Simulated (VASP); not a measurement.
Crystal: BiSbS4.

```
Sb Bi S
1.0
     4.00187   -4.09974    0.00000
     4.00187    4.09974    0.00000
     0.00000    0.00000    3.83830
Sb Bi S
1 1 4
Direct
  0.50000 0.50000 0.50000
  0.00000 0.00000 0.00000
  0.68922 0.68922 0.00000
  0.79805 0.20195 0.50000
  0.20195 0.79805 0.50000
  0.31078 0.31078 0.00000
```

The cell was built by a generator and needn't be a form met in nature.

```yaml
Program: VASP 6.6.1
Task: relaxation of cell and atoms
Functional: PBE
Potentials_or_basis: VASP PAW PBE potentials, release 64 (Sb, Bi_d, S)
Cutoff: 520 eV
k_mesh: 3 × 3 × 4
Occupations: gaussian, width 0.15 eV
Spin: no spin polarisation
```

At the start: pressure 23.7 GPa; volume 20.99 Å³/atom.

**Question.** Where does the relaxation end?

**Answer.** Over 11 steps the energy falls by 349.1 meV/atom and the volume is 26.96 Å³/atom (+28.4 %); space group Cmmm (No. 65, to 0.05 Å).

The path:
| step | energy change (eV) | largest force (eV/Å) | pressure (GPa) | volume (Å³) |
| --- | --- | --- | --- | --- |
| 1 | 0.0000 | 0.7912 | 23.71 | 125.95 |
| 2 | -1.2415 | 0.3589 | -6.75 | 191.39 |
| 3 | -2.0413 | 0.4398 | -0.32 | 159.89 |
| 4 | -2.0414 | 0.4429 | -0.12 | 159.15 |
| 5 | -2.0815 | 0.2365 | 0.11 | 159.20 |
| 6 | -2.0896 | 0.1057 | 0.33 | 159.21 |
| 7 | -2.0896 | 0.1063 | 0.34 | 159.21 |
| 8 | -2.0891 | 0.1160 | 0.38 | 159.20 |
| 9 | -2.0895 | 0.1154 | 0.34 | 159.21 |
| 10 | -2.0952 | 0.0888 | 0.09 | 160.60 |
| 11 | -2.0944 | 0.0600 | -0.27 | 161.74 |

Final structure:
```
CELL_PARAMETERS angstrom
4.49672 -4.39706 0.00000
4.49672 4.39706 0.00000
0.00000 0.00000 4.08994
ATOMIC_POSITIONS crystal
Sb 0.50000 0.50000 0.50000
Bi 0.00000 0.00000 0.00000
S 0.68170 0.68170 0.00000
S 0.79418 0.20582 0.50000
S 0.20582 0.79418 0.50000
S 0.31831 0.31831 0.00000
```

Caveat: the k mesh is coarse (spacing up to 0.41 Å⁻¹), so the values aren't converged; the volume moved by over 15 % at a fixed basis, so the end points are rough; the relaxation stopped at a loose force limit of 0.08 eV/Å, so its end isn't a converged minimum.

Run time: the PBE cell relaxation behind this (6 atoms in its input) took 2.2 min of wall time on 2 MPI ranks of AMD EPYC 7R43 (Zen 3). Launch command: `mpirun -np 2 vasp_std > vasp.out`. The host was shared, so the time is rough.
